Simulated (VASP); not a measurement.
OSZICAR of a VASP run on YN (rock salt):

File OSZICAR:
```
       N       E                     dE             d eps       ncg     rms          rms(c)
DAV:   1     0.751986493595E+02    0.75199E+02   -0.82959E+03  1680   0.134E+03
DAV:   2    -0.170494717323E+02   -0.92248E+02   -0.86238E+02  2192   0.308E+02
DAV:   3    -0.223615746097E+02   -0.53121E+01   -0.52720E+01  2712   0.604E+01
DAV:   4    -0.225550111458E+02   -0.19344E+00   -0.19333E+00  2080   0.928E+00
DAV:   5    -0.225583353822E+02   -0.33242E-02   -0.33237E-02  2256   0.108E+00    0.342E+01
DAV:   6    -0.193315429839E+02    0.32268E+01   -0.15623E+01  2112   0.299E+01    0.346E+01
DAV:   7    -0.192087490998E+02    0.12279E+00   -0.15404E+00  2056   0.885E+00    0.245E+01
DAV:   8    -0.191894264146E+02    0.19323E-01   -0.31829E-01  2128   0.483E+00    0.653E+00
DAV:   9    -0.191775377809E+02    0.11889E-01   -0.50926E-02  2216   0.155E+00    0.135E+00
DAV:  10    -0.191772028070E+02    0.33497E-03   -0.18321E-03  2048   0.369E-01    0.545E-01
DAV:  11    -0.191771701590E+02    0.32648E-04   -0.99232E-04  2104   0.318E-01    0.180E-01
DAV:  12    -0.191771770307E+02   -0.68717E-05   -0.12419E-04  1960   0.112E-01    0.725E-02
DAV:  13    -0.191771748897E+02    0.21411E-05   -0.12623E-05  2488   0.355E-02    0.148E-02
DAV:  14    -0.191771748609E+02    0.28806E-07   -0.88379E-07  1456   0.926E-03
   1 F= -.19177175E+02 E0= -.19177136E+02  d E =-.767393E-04  mag=    -0.0000    -0.0000     0.0000
       N       E                     dE             ncg
       N       E                     dE             ncg
```

Which electronic solver shows in the log?

It is blocked Davidson (ALGO = Normal, or the opening steps of other solvers). The INCAR had ALGO = Normal.

How was spin treated?

With non-collinear spinors: mag has three components.

Can the final energy be trusted as converged?

The run converged. It stopped with EDIFF = 1E-6, NELM = 100 (PBEsol GGA with spin-orbit coupling, plane waves, VASP's PBE PAW potentials (set 64)).

The compound is YN in the rock salt structure. It was relaxed first.
